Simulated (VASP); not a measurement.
Computed with PBEsol GGA, VASP's PBE PAW potentials (set 64) (plane waves; VASP).

VASP ran on this input.

INCAR:
```
# general
SYSTEM   =  HgS
PREC     =  Accurate
ENCUT    =  300
LREAL    =  F
LASPH    =  T

# electronic loop
EDIFF    =  1E-6
NELM     =  100
ALGO     =  Normal
LMAXMIX  =  6

# smearing
ISMEAR   =  -1
SIGMA    =  0.02

# functional
GGA      =  PS

# ions
ISIF     =  2

# output
LWAVE    =  F
LCHARG   =  F
```

### POSCAR
```
HgS
1
    0.0000000000     2.9823300000     2.9823300000
    2.9823300000     0.0000000000     2.9823300000
    2.9823300000     2.9823300000     0.0000000000
Hg S
1 1
Direct
  0.0000000000   0.0000000000   0.0000000000
  0.2500000000   0.2500000000   0.2500000000
```

**KPOINTS**
```
Automatic mesh
0
Gamma
7 7 7
0 0 0
```

POTCAR, in this order: Hg S (PBE.64 set). Program: vasp_std.

The resulting files:

### OSZICAR
```
       N       E                     dE             d eps       ncg     rms          rms(c)
DAV:   1     0.761975226757E+02    0.76198E+02   -0.64792E+03   544   0.794E+02
DAV:   2    -0.281686950398E+01   -0.79014E+02   -0.75783E+02   615   0.233E+02
DAV:   3    -0.564991637164E+01   -0.28330E+01   -0.28252E+01   585   0.455E+01
DAV:   4    -0.567017534850E+01   -0.20259E-01   -0.20257E-01   615   0.389E+00
DAV:   5    -0.567044380277E+01   -0.26845E-03   -0.26845E-03   570   0.433E-01    0.963E+00
DAV:   6    -0.527618980090E+01    0.39425E+00   -0.85274E-01   770   0.144E+01    0.743E+00
DAV:   7    -0.526494212976E+01    0.11248E-01   -0.14542E-01   535   0.318E+00    0.338E+00
DAV:   8    -0.526113831314E+01    0.38038E-02   -0.17629E-02   575   0.188E+00    0.226E-01
DAV:   9    -0.526077496060E+01    0.36335E-03   -0.22406E-03   600   0.781E-01    0.650E-02
DAV:  10    -0.526079261575E+01   -0.17655E-04   -0.19058E-04   560   0.141E-01    0.638E-02
DAV:  11    -0.526079486054E+01   -0.22448E-05   -0.75025E-06   610   0.214E-02    0.586E-02
DAV:  12    -0.526080382042E+01   -0.89599E-05   -0.15702E-05   535   0.450E-02    0.271E-02
DAV:  13    -0.526080233343E+01    0.14870E-05   -0.91926E-06   575   0.271E-02    0.177E-02
DAV:  14    -0.526080239597E+01   -0.62535E-07   -0.81034E-07   285   0.783E-03
   1 F= -.52608024E+01 E0= -.52606904E+01  d E =-.224003E-03
```

### OUTCAR
```
------------------------ aborting loop because EDIFF is reached ----------------------------------------
  FORCE on cell =-STRESS in cart. coord.  units (eV):
  Direction    XX          YY          ZZ          XY          YZ          ZX
  --------------------------------------------------------------------------------------
  Total       -0.8487369     -0.8487369     -0.8487369      0.0000000      0.0000000     -0.0000000
  in kB      -25.6322408    -25.6322408    -25.6322408      0.0000000      0.0000000     -0.0000000
  external PRESSURE =     -25.6322408 kB  Pullay stress =       0.0000000 kB
  volume of cell :       53.05
      direct lattice vectors                 reciprocal lattice vectors
     0.000000000  2.982330000  2.982330000    -0.167654150  0.167654150  0.167654150
     2.982330000  0.000000000  2.982330000     0.167654150 -0.167654150  0.167654150
     2.982330000  2.982330000  0.000000000     0.167654150  0.167654150 -0.167654150
  FREE ENERGIE OF THE ION-ELECTRON SYSTEM (eV)
  ---------------------------------------------------
  free  energy   TOTEN  =        -5.2608023960 eV

  energy  without entropy=       -5.2605783927  energy(sigma->0) =       -5.26069039
```
(Selected blocks of OUTCAR.)

### OUTCAR
```
 val. band max:        1.4574741745   @ k =   0.0000   0.0000   0.0000

 cond. band min:       2.2612351404   @ k =   0.1429   0.0000   0.0000


 Fermi energy:         1.4713711424

 k-point     1 :       0.0000    0.0000    0.0000
  band No.  band energies     occupation
      1     -11.4205      2.00000
      2      -5.3117      2.00000
      3      -5.3117      2.00000
      4      -5.3117      2.00000
      5      -4.5026      2.00000
      6      -4.5026      2.00000
      7       0.8281      2.00000
      8       1.4575      1.33410
      9       1.4575      1.33410
     10       1.4575      1.33409
     11       7.4749      0.00000
     12       7.4749      0.00000
     13       7.4749      0.00000

 k-point     2 :       0.1429    0.0000    0.0000
  band No.  band energies     occupation
      1     -11.3319      2.00000
      2      -5.2745      2.00000
      3      -5.2693      2.00000
      4      -5.2693      2.00000
      5      -4.5057      2.00000
      6      -4.5057      2.00000
      7      -0.2715      2.00000
      8       1.2803      1.99986
      9       1.2803      1.99986
     10       2.2612      0.00000
     11       6.9887      0.00000
     12       7.7200      0.00000
     13       7.7200      0.00000

 k-point     3 :       0.2857    0.0000    0.0000
  band No.  band energies     occupation
      1     -11.1264      2.00000
      2      -5.1842      2.00000
      3      -5.1842      2.00000
      4      -5.0594      2.00000
      5      -4.4904      2.00000
      6      -4.4904      2.00000
      7      -1.8256      2.00000
      8       0.9037      2.00000
      9       0.9037      2.00000
     10       2.8246      0.00000
     11       7.1072      0.00000
     12       8.0908      0.00000
     13       8.0908      0.00000

 k-point     4 :       0.4286    0.0000    0.0000
  band No.  band energies     occupation
      1     -10.9554      2.00000
      2      -5.1328      2.00000
      3      -5.1328      2.00000
...
```

Unless said otherwise, spin-orbit coupling is left out, though it shifts the bands of the heavy elements here.

The structure is a typed HgS crystal (F-43m). The cell was not relaxed at this level. The run is one of a series of settings (GGA = PS, POTCAR Hg S (PBE.64 set) against the base run), some of them coarse on purpose.
